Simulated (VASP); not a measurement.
Here is the system:

```
EuO
1.0
    0.00000     2.54156     2.54156
    2.54156     0.00000     2.54156
    2.54156     2.54156     0.00000
Eu O
1 1
Cartesian
 -0.00767  -0.01416  -0.01370
  2.54924   2.55572   2.55526
```

Calculation: PBE GGA, VASP's PBE PAW potentials (set 64) (plane waves; VASP). Run with 400 eV cut-off, 8×8×8 Γ-centred mesh, Gaussian smearing of 0.10 eV, potentials Eu O.

At this cut-off the stress carries a Pulay error, which pulls relaxed volumes low. The run has a spin-polarised start. Other spin orders were not tried in this run.

Q: What does the run give for the cell moment, energy per atom (σ→0), pressure, band gap (on the k-mesh) with the smallest direct gap where there is one?

A: 
```
Item                                                        Result
------------------------  ----------------------------------------
band gap (on the k-mesh)  none (metal, semimetal or under 0.01 eV)
cell moment                                                6.96 μB
energy per atom (σ→0)                              -11.015 eV/atom
pressure                                                -50.0 kbar
```

Q: Give the moment on each site (PAW-sphere projection).

A: 
```
site  moment (μB)
----  -----------
Eu1          6.59
O2          -0.10
```

Only differences to runs with the same potentials and settings are physical.

The structure comes from a computed database's EuO entry; how it stands against other phases isn't given here. The cell was not relaxed at this level, atoms are displaced from their ideal sites.
